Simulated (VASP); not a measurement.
OSZICAR of a VASP run on Tb (hcp):

OSZICAR:
```
       N       E                     dE             d eps       ncg     rms          rms(c)
DAV:   1     0.368358487577E+02    0.36836E+02   -0.78771E+03  3198   0.102E+03
DAV:   2    -0.728721966627E+01   -0.44123E+02   -0.43049E+02  3578   0.227E+02
DAV:   3    -0.905600213309E+01   -0.17688E+01   -0.16631E+01  4278   0.279E+01
DAV:   4    -0.909706154759E+01   -0.41059E-01   -0.40533E-01  3667   0.423E+00
DAV:   5    -0.909804417871E+01   -0.98263E-03   -0.98221E-03  4539   0.542E-01    0.235E+01
DAV:   6    -0.910136811343E+01   -0.33239E-02   -0.20449E-02  3749   0.122E+00    0.141E+01
DAV:   7    -0.911071814898E+01   -0.93500E-02   -0.37974E-02  3851   0.167E+00    0.226E-01
DAV:   8    -0.911041644677E+01    0.30170E-03   -0.20854E-03  3808   0.373E-01    0.612E-02
DAV:   9    -0.911042213930E+01   -0.56925E-05   -0.20169E-04  3908   0.112E-01    0.319E-02
DAV:  10    -0.911041587201E+01    0.62673E-05   -0.30343E-05  3828   0.411E-02    0.387E-02
DAV:  11    -0.911041686481E+01   -0.99280E-06   -0.39185E-06  3603   0.151E-02
   1 F= -.91104169E+01 E0= -.91117757E+01  d E =0.407639E-02
```

Q: Which electronic solver shows in the log?

A: It is blocked Davidson (ALGO = Normal, or the opening steps of other solvers). The INCAR had ALGO = Normal.

Q: Can the final energy be trusted as converged?

A: The run converged. It stopped with EDIFF = 1E-6, NELM = 100 (PBE GGA, plane waves, VASP's PBE PAW potentials (set 64)). The 4f electrons are frozen in the core of the lanthanide potential, so the 4f levels and their magnetism are missing.

The compound is Tb in the hcp structure. The cell was not relaxed at this level and is slightly distorted from hexagonal, and atoms are displaced from their ideal sites. The run is one of a series of settings (KPOINTS 9×9×5 Monkhorst-Pack mesh against the base run), some of them coarse on purpose.
